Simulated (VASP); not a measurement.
Method: RPBE GGA, VASP's PBE PAW potentials (set 64) (plane waves; VASP 6.6.1).

VASP input:

File KPOINTS:
```
Regular mesh
0
Gamma
 8 8 8
0 0 0
```

File POSCAR:
```
YN
3.5196950
  0.0000000000   0.7071067237   0.7071067237
  0.7071067237   0.0000000000   0.7071067237
  0.7071067237   0.7071067237   0.0000000000
Y N
1 1
Cartesian
  0.0000000000   0.0000000000   0.0000000000
  0.7071067237   0.7071067237   0.7071067237
```

**INCAR**
```
# general
SYSTEM  = YN
PREC    = Accurate
ENCUT   = 520
LREAL   = .FALSE.   # projection in real space or not
LASPH   = .TRUE.   # aspherical one-centre terms

# electronic loop
EDIFF   = 1E-6   # SCF stop (eV)
NELM    = 100
ALGO    = Normal
LMAXMIX = 4   # l cut-off of mixed one-centre charges

# smearing
ISMEAR  = 0   # Gaussian
SIGMA   = 0.05

# functional
GGA     = RP   # RPBE

# ions
ISIF    = 2   # forces and stress, cell fixed

# output
LWAVE   = .FALSE.
LCHARG  = .FALSE.
```

POTCAR, in this order: Y_sv N (PBE.64 set). Program: vasp_std.

The run wrote:

OSZICAR:
```
       N       E                     dE             d eps       ncg     rms          rms(c)
DAV:   1     0.545347357918E+02    0.54535E+02   -0.86314E+03   696   0.133E+03
DAV:   2    -0.178264554147E+02   -0.72361E+02   -0.66643E+02   888   0.246E+02
DAV:   3    -0.209640358927E+02   -0.31376E+01   -0.31149E+01   900   0.465E+01
DAV:   4    -0.210696627489E+02   -0.10563E+00   -0.10555E+00   968   0.768E+00
DAV:   5    -0.210710921596E+02   -0.14294E-02   -0.14293E-02   864   0.816E-01    0.279E+01
DAV:   6    -0.175563235166E+02    0.35148E+01   -0.18378E+01   820   0.300E+01    0.294E+01
DAV:   7    -0.173997258859E+02    0.15660E+00   -0.13740E+00   868   0.889E+00    0.223E+01
DAV:   8    -0.174005364143E+02   -0.81053E-03   -0.32086E-01   804   0.546E+00    0.850E+00
DAV:   9    -0.173850142659E+02    0.15522E-01   -0.62040E-02   868   0.206E+00    0.714E-01
DAV:  10    -0.173852628899E+02   -0.24862E-03   -0.88985E-04   868   0.306E-01    0.600E-01
DAV:  11    -0.173856225724E+02   -0.35968E-03   -0.10322E-03   884   0.357E-01    0.912E-02
DAV:  12    -0.173856153644E+02    0.72080E-05   -0.12268E-04   836   0.959E-02    0.144E-01
DAV:  13    -0.173856137699E+02    0.15945E-05   -0.58388E-06   880   0.245E-02    0.348E-02
DAV:  14    -0.173856131885E+02    0.58141E-06   -0.81932E-07   468   0.930E-03
   1 F= -.17385613E+02 E0= -.17385613E+02  d E =-.106349E-07
```

### OUTCAR
```
------------------------ aborting loop because EDIFF is reached ----------------------------------------
  FORCE on cell =-STRESS in cart. coord.  units (eV):
  Direction    XX          YY          ZZ          XY          YZ          ZX
  --------------------------------------------------------------------------------------
  Total       -0.6527036     -0.6527036     -0.6527036      0.0000000      0.0000000      0.0000000
  in kB      -33.9177145    -33.9177145    -33.9177145      0.0000000      0.0000000      0.0000000
  external PRESSURE =     -33.9177145 kB  Pullay stress =       0.0000000 kB
  volume of cell :       30.83
      direct lattice vectors                 reciprocal lattice vectors
     0.000000000  2.488800000  2.488800000    -0.200900032  0.200900032  0.200900032
     2.488800000  0.000000000  2.488800000     0.200900032 -0.200900032  0.200900032
     2.488800000  2.488800000  0.000000000     0.200900032  0.200900032 -0.200900032
 POSITION                                       TOTAL-FORCE (eV/Angst)
 -----------------------------------------------------------------------------------
      0.00000      0.00000      0.00000         0.000000      0.000000      0.000000
      2.48880      2.48880      2.48880        -0.000000     -0.000000     -0.000000
 -----------------------------------------------------------------------------------
    total drift:                                0.000000      0.000000      0.000000
  FREE ENERGIE OF THE ION-ELECTRON SYSTEM (eV)
  ---------------------------------------------------
  free  energy   TOTEN  =       -17.3856131885 eV

  energy  without entropy=      -17.3856131778  energy(sigma->0) =      -17.38561318
```
(Selected blocks of OUTCAR.)

The compound is YN in the rock salt structure. The cell was not relaxed at this level. The run is one of a series of settings (GGA = RP against the base run), some of them coarse on purpose.
